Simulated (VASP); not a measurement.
Mg2TeS:

```
CELL_PARAMETERS angstrom
2.82262 -3.43296 0.00000
2.82262 3.43296 0.00000
0.00000 0.00000 5.55497
ATOMIC_POSITIONS crystal
Mg 0.00000 0.50000 0.50000
Mg 0.50000 0.00000 0.50000
Te 0.50000 0.50000 0.50000
S 0.50000 0.50000 0.00000
```

The cell was built by a generator and needn't be a form met in nature.

- Program: VASP 6.6.1
- Task: relaxation of cell and atoms
- Functional: PBE
- Potentials or basis: VASP PAW PBE potentials, release 64 (Mg, Te, S)
- Cutoff: 520 eV
- k mesh: 4 × 4 × 3
- Occupations: gaussian, width 0.15 eV
- Spin: no spin polarisation

At the start: pressure 27.5 GPa; volume 26.91 Å³/atom.

Where does the relaxation end?

Over 15 steps the energy falls by 1468.9 meV/atom and the volume is 39.74 Å³/atom (+47.7 %); space group Cmmm (No. 65, to 0.05 Å).

Step by step:
```csv
step,energy change (eV),largest force (eV/Å),pressure (GPa),volume (Å³)
1,0.0000,0.0000,27.50,107.65
2,-5.3661,0.0000,-2.27,191.39
3,-5.3564,0.0000,-0.63,167.94
4,-5.4128,0.0000,-1.75,180.53
5,-5.4130,0.0000,-1.62,178.89
6,-5.6212,0.0000,-0.27,169.42
7,-5.6213,0.0000,-0.25,169.33
8,-5.6633,0.0000,-0.08,166.91
9,-5.7773,0.0000,0.48,159.70
10,-5.7302,0.0000,2.53,143.95
11,-5.8265,0.0000,1.14,153.78
12,-5.8598,0.0000,0.63,155.99
13,-5.8710,0.0000,0.07,158.45
14,-5.8712,0.0000,0.11,158.28
15,-5.8758,0.0000,0.11,158.96
```

Final structure:
```
Mg Te S
1.0
     3.01214   -5.06709    0.00000
     3.01214    5.06709    0.00000
     0.00000    0.00000    5.20738
Mg Te S
2 1 1
Direct
  0.00000 0.50000 0.50000
  0.50000 0.00000 0.50000
  0.50000 0.50000 0.50000
  0.50000 0.50000 0.00000
```

Caveat: the k mesh is coarse (spacing up to 0.38 Å⁻¹), so the values aren't converged; the volume moved by over 15 % at a fixed basis, so the end points are rough.

The PBE cell relaxation behind this (4 atoms in its input) took 54 s of wall time on one MPI rank of Intel Xeon 6975P-C (Granite Rapids). The command was `mpirun -np 1 vasp_std > vasp.out`. The host was shared, so the time is rough.
